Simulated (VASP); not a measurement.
Level of theory: PBEsol GGA, VASP's PBE PAW potentials (set 64) (plane waves; VASP).

Input for VASP

**KPOINTS**
```
Automatic mesh
0
Gamma
7 7 11
0 0 0
```

POSCAR:
```
TaN
1
    5.2762100000     0.0000000000     0.0000000000
   -2.6381050000     4.5693320000     0.0000000000
    0.0000000000     0.0000000000     2.9526420000
Ta N
3 3
Direct
  0.0000000000   0.0000000000   0.0000000000
  0.3333330000   0.6666670000   0.5000000000
  0.6666670000   0.3333330000   0.5000000000
  0.3923900000   0.0000000000   0.0000000000
  0.6076100000   0.6076100000   0.0000000000
  0.0000000000   0.3923900000   0.0000000000
```

**INCAR**
```
ALGO  =  Normal
EDIFF  =  1E-6
ENCUT  =  400
GGA  =  PS
ISIF  =  2
ISMEAR  =  -1
LASPH  =  .True.
LCHARG  =  .False.
LMAXMIX  =  6
LREAL  =  .False.
LWAVE  =  .False.
NELM  =  100
PREC  =  Accurate
SIGMA  =  0.136
SYSTEM  =  TaN
```

POTCAR, in this order: Ta_pv N (PBE.64 set). Program: vasp_std.

Output of the run:

**OSZICAR**
```
       N       E                     dE             d eps       ncg     rms          rms(c)
DAV:   1     0.386684594100E+03    0.38668E+03   -0.23317E+04  2768   0.147E+03
DAV:   2    -0.581266471379E+02   -0.44481E+03   -0.43424E+03  3240   0.438E+02
DAV:   3    -0.800142816565E+02   -0.21888E+02   -0.21635E+02  3268   0.947E+01
DAV:   4    -0.804824328110E+02   -0.46815E+00   -0.46383E+00  3296   0.128E+01
DAV:   5    -0.804932362175E+02   -0.10803E-01   -0.10771E-01  3300   0.158E+00    0.405E+01
DAV:   6    -0.716694566339E+02    0.88238E+01   -0.60704E+01  3264   0.410E+01    0.177E+01
DAV:   7    -0.713706296278E+02    0.29883E+00   -0.30088E+00  3112   0.968E+00    0.965E+00
DAV:   8    -0.712988973207E+02    0.71732E-01   -0.37430E-01  3224   0.397E+00    0.976E-01
DAV:   9    -0.712866055471E+02    0.12292E-01   -0.52102E-02  3440   0.145E+00    0.404E-01
DAV:  10    -0.712861707250E+02    0.43482E-03   -0.15307E-02  3360   0.594E-01    0.170E-01
DAV:  11    -0.712857569458E+02    0.41378E-03   -0.49793E-03  3300   0.389E-01    0.546E-02
DAV:  12    -0.712857213239E+02    0.35622E-04   -0.29523E-04  3276   0.104E-01    0.165E-02
DAV:  13    -0.712857213379E+02   -0.13994E-07   -0.21073E-05  3600   0.265E-02    0.504E-03
DAV:  14    -0.712857212930E+02    0.44969E-07   -0.13368E-06  1944   0.799E-03
   1 F= -.71285721E+02 E0= -.71263135E+02  d E =-.451731E-01
```

**OUTCAR**
```
------------------------ aborting loop because EDIFF is reached ----------------------------------------
  FORCE on cell =-STRESS in cart. coord.  units (eV):
  Direction    XX          YY          ZZ          XY          YZ          ZX
  --------------------------------------------------------------------------------------
  Total       -8.1634232     -8.1634236     -9.0180406      0.0000000     -0.0000000      0.0000000
  in kB     -183.7372935   -183.7373019   -202.9724936      0.0000000     -0.0000000      0.0000000
  external PRESSURE =    -190.1490297 kB  Pullay stress =       0.0000000 kB
  volume of cell :       71.18
      direct lattice vectors                 reciprocal lattice vectors
     5.276210000  0.000000000  0.000000000     0.189529985  0.109425185  0.000000000
    -2.638105000  4.569332000  0.000000000     0.000000000  0.218850370  0.000000000
     0.000000000  0.000000000  2.952642000     0.000000000  0.000000000  0.338679732
 POSITION                                       TOTAL-FORCE (eV/Angst)
 -----------------------------------------------------------------------------------
      0.00000      0.00000      0.00000        -0.000000     -0.000000      0.000000
     -0.00000      3.04622      1.47632        -0.000000     -0.000000      0.000000
      2.63811      1.52311      1.47632        -0.000000     -0.000000      0.000000
      2.07033      0.00000      0.00000        -0.127932     -0.000000      0.000000
      1.60294      2.77637      0.00000         0.063966      0.110792      0.000000
     -1.03517      1.79296      0.00000         0.063966     -0.110792      0.000000
 -----------------------------------------------------------------------------------
    total drift:                                0.000002     -0.000002      0.000000
  FREE ENERGIE OF THE ION-ELECTRON SYSTEM (eV)
  ---------------------------------------------------
  free  energy   TOTEN  =       -71.2857212930 eV

  energy  without entropy=      -71.2405481800  energy(sigma->0) =      -71.26313474
```
(Selected blocks of OUTCAR.)

At this cut-off the stress carries a Pulay error, which pulls relaxed volumes low.

The structure comes from a computed database's TaN entry; how it stands against other phases isn't given here. The cell was scaled from that entry's and not relaxed at this level: the large negative pressure mainly shows that it is stretched, and isn't a property of TaN at rest.
